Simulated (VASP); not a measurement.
Here is the system:

```xyz
4
Lattice="3.3771 0.0000 0.0000 -1.6885 2.9246 0.0000 0.0000 0.0000 4.0957" Properties=species:S:1:pos:R:3 pbc="T T T"
B      0.0000     0.0000     0.0000
B      0.0000     0.0000     2.0478
Rh     1.6885     0.9749     3.0718
Rh     0.0000     1.9498     1.0239
```

All values below come from PBE GGA, VASP's PBE PAW potentials (set 64) (plane waves; VASP). Run with EDIFF = 1E-3, 520 eV cut-off, 9×9×7 Γ-centred mesh, first-order Methfessel-Paxton smearing of 0.10 eV, potentials B Rh_pv.

Task: Predict the energy per atom (σ→0), pressure.

Result: 
energy per atom (σ→0): -7.372 eV/atom
pressure: 2.93 GPa

Only differences to runs with the same potentials and settings are physical.

The structure comes from a computed database's BRh entry (P6_3/mmc); how it stands against other phases isn't given here. The cell was not relaxed at this level. The run is one of a series of settings (EDIFF = 1E-3 against the base run), some of them coarse on purpose.
